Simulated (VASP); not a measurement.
A run of VASP 6.6.1 is set up as follows.

The input INCAR:

```
SYSTEM = CsK3Na2Ga2As4
PREC = Accurate
ENCUT = 520
EDIFF = 1E-6
ISMEAR = 0
SIGMA = 0.1
LREAL = .False.
LASPH = .True.
NELM = 100
ALGO = Fast
ISIF = 2
LWAVE = .False.
LCHARG = .False.
GGA = PE
NBANDS = 60
```

File KPOINTS:

```
Automatic mesh
0
Gamma
  3 3 2
  0 0 0
```

Contents of POSCAR:

```
CsK3Na2Ga2As4
1.0
    0.0035230000      0.0405380000      6.6129360000
    6.5702460000     -0.0400630000      0.0036090000
    3.2393040000      7.5944900000     -3.2590010000
Ga Na As K Cs
2 2 4 3 1
Direct
    0.7588604564      0.4923683113      1.0062944406
    0.2488166137      0.4927527367      1.0017243587
    0.2507428761     -0.0045535629      1.0006852278
    0.7431311787      0.0068667250      0.9943052200
    0.5987228926      0.6027936361      0.1947215274
    0.4037776132      0.3980516735      0.8060114382
    0.9027343828      0.7872244661      0.8033976643
    0.0912994637      0.2035418359      0.1834123686
    0.8242457672      0.4112025208      0.6525903295
    0.1773585420      0.5861166799      0.3529262442
    0.6574189270      0.0836102406      0.3381720469
    0.3181998247      0.9279692097      0.6477190761
```

Potentials or basis: VASP PAW PBE potentials, release 64 (Ga_d, Na_pv, As, K_sv, Cs_sv).

Run with:

```sh
$ cat potpaw_PBE.64/Ga_d/POTCAR potpaw_PBE.64/Na_pv/POTCAR potpaw_PBE.64/As/POTCAR potpaw_PBE.64/K_sv/POTCAR potpaw_PBE.64/Cs_sv/POTCAR > POTCAR
$ mpirun -np 1 vasp_std > vasp.out
```

(1) What does it give for the largest force?

(2) Predict the band gap on the k mesh.

Answers

(1) 0.798 eV/Å.

(2) 0.91 eV, direct.

Caveat: spin-orbit coupling is left out, which moves the levels of the heavy elements.

The PBE single point behind this (12 atoms in its input) took 13 min of wall time on one MPI rank of Intel Xeon 6975P-C (Granite Rapids). The host was shared with other jobs, which can slow a run.
